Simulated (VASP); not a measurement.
All values below come from PBE GGA, VASP's PBE PAW potentials (set 64) (plane waves; VASP).

VASP input:

**POSCAR**
```
Rh
1
    0.0000000000     1.9148817756     1.9148817756
    1.9148817756     0.0000000000     1.9148817756
    1.9148817756     1.9148817756     0.0000000000
Rh
1
Direct
  0.0000000000   0.0000000000   0.0000000000
```

KPOINTS:
```
Automatic mesh
0
Gamma
18 18 18
0 0 0
```

**INCAR**
```
ALGO=Fast
EDIFF=1E-5
EDIFFG=-0.03
ENCUT=400
GGA=PE
IBRION=2
ISIF=2
ISMEAR=1
LASPH=.TRUE.
LCHARG=.FALSE.
LMAXMIX=4
LREAL=.FALSE.
LWAVE=.FALSE.
NELM=100
NELMIN=4
NSW=20
PREC=Normal
SIGMA=0.1
SYSTEM=Rh
```

POTCAR, in this order: Rh_pv (PBE.64 set). Program: vasp_std.

The run wrote:

OUTCAR:
```
 ion  position               nearest neighbor table
   1  0.000  0.000  0.000-
  LATTYP: Found a face centered cubic cell.
 ALAT       =     3.8297635512
 Subroutine PRICEL returns:
 Original cell was already a primitive cell.
 Subroutine GETGRP returns: Found 48 space group operations
The static configuration has the point symmetry O_h .
The dynamic configuration has the point symmetry O_h .
 Subroutine INISYM returns: Found 48 space group operations
 Subroutine IBZKPT returns following result:
 Found    195 irreducible k-points:

 Following reciprocal coordinates:
            Coordinates               Weight
  0.000000  0.000000  0.000000      1.000000
  0.055556  0.000000  0.000000      8.000000
  0.111111  0.000000  0.000000      8.000000
  0.166667  0.000000  0.000000      8.000000
  0.222222  0.000000  0.000000      8.000000
  0.277778  0.000000  0.000000      8.000000
  0.333333  0.000000  0.000000      8.000000
  0.388889  0.000000  0.000000      8.000000
  0.444444  0.000000  0.000000      8.000000
  0.500000  0.000000  0.000000      4.000000
  0.055556  0.055556  0.000000      6.000000
  0.111111  0.055556  0.000000     24.000000
  0.166667  0.055556  0.000000     24.000000
  0.222222  0.055556  0.000000     24.000000
  0.277778  0.055556  0.000000     24.000000
  0.333333  0.055556  0.000000     24.000000
  0.388889  0.055556  0.000000     24.000000
  0.444444  0.055556  0.000000     24.000000
  0.500000  0.055556  0.000000     24.000000
 -0.444444  0.055556  0.000000     24.000000
 -0.388889  0.055556  0.000000     24.000000
 -0.333333  0.055556  0.000000     24.000000
 -0.277778  0.055556  0.000000     24.000000
 -0.222222  0.055556  0.000000     24.000000
 -0.166667  0.055556  0.000000     24.000000
...
```

OSZICAR:
```
       N       E                     dE             d eps       ncg     rms          rms(c)
DAV:   1     0.965145516711E+02    0.96515E+02   -0.81989E+03  4349   0.120E+03
DAV:   2    -0.653989258448E+01   -0.10305E+03   -0.98774E+02  4410   0.346E+02
DAV:   3    -0.775373429038E+01   -0.12138E+01   -0.12077E+01  4968   0.432E+01
DAV:   4    -0.776098109905E+01   -0.72468E-02   -0.72462E-02  4659   0.344E+00
DAV:   5    -0.776109355644E+01   -0.11246E-03   -0.11246E-03  4908   0.402E-01    0.961E+00
RMM:   6    -0.727408666295E+01    0.48701E+00   -0.11267E+00  4290   0.126E+01    0.335E+00
RMM:   7    -0.726006950298E+01    0.14017E-01   -0.51710E-02  4290   0.250E+00    0.158E+00
RMM:   8    -0.725701720419E+01    0.30523E-02   -0.89577E-03  4290   0.127E+00    0.273E-01
RMM:   9    -0.725654946675E+01    0.46774E-03   -0.11020E-03  4290   0.416E-01    0.329E-02
RMM:  10    -0.725654610484E+01    0.33619E-05   -0.12138E-04  4267   0.148E-01    0.112E-02
RMM:  11    -0.725654650997E+01   -0.40513E-06   -0.20095E-05  2637   0.671E-02
   1 F= -.72565465E+01 E0= -.72564890E+01  d E =-.725655E+01
```

**OUTCAR**
```
------------------------ aborting loop because EDIFF is reached ----------------------------------------
  FORCE on cell =-STRESS in cart. coord.  units (eV):
  Direction    XX          YY          ZZ          XY          YZ          ZX
  --------------------------------------------------------------------------------------
  Total       -0.1339221     -0.1339221     -0.1339221      0.0000000     -0.0000000      0.0000000
  in kB      -15.2794218    -15.2794218    -15.2794218      0.0000000     -0.0000000      0.0000000
  external PRESSURE =     -15.2794218 kB  Pullay stress =       0.0000000 kB
  volume of cell :       14.04
      direct lattice vectors                 reciprocal lattice vectors
     0.000000000  1.914881776  1.914881776    -0.261112726  0.261112726  0.261112726
     1.914881776  0.000000000  1.914881776     0.261112726 -0.261112726  0.261112726
     1.914881776  1.914881776  0.000000000     0.261112726  0.261112726 -0.261112726
 POSITION                                       TOTAL-FORCE (eV/Angst)
 -----------------------------------------------------------------------------------
      0.00000      0.00000      0.00000        -0.000000      0.000000      0.000000
 -----------------------------------------------------------------------------------
    total drift:                               -0.000000     -0.000000     -0.000000
  FREE ENERGIE OF THE ION-ELECTRON SYSTEM (eV)
  ---------------------------------------------------
  free  energy   TOTEN  =        -7.2565465100 eV

  energy  without entropy=       -7.2563739560  energy(sigma->0) =       -7.25648899

 reached required accuracy - stopping structural energy minimisation
```
(Selected blocks of OUTCAR.)

The compound is Rh in the fcc structure. The lattice was held fixed in this run (ISIF=2), and it is not at zero stress at these settings: a pressure of about -15 kB remains.
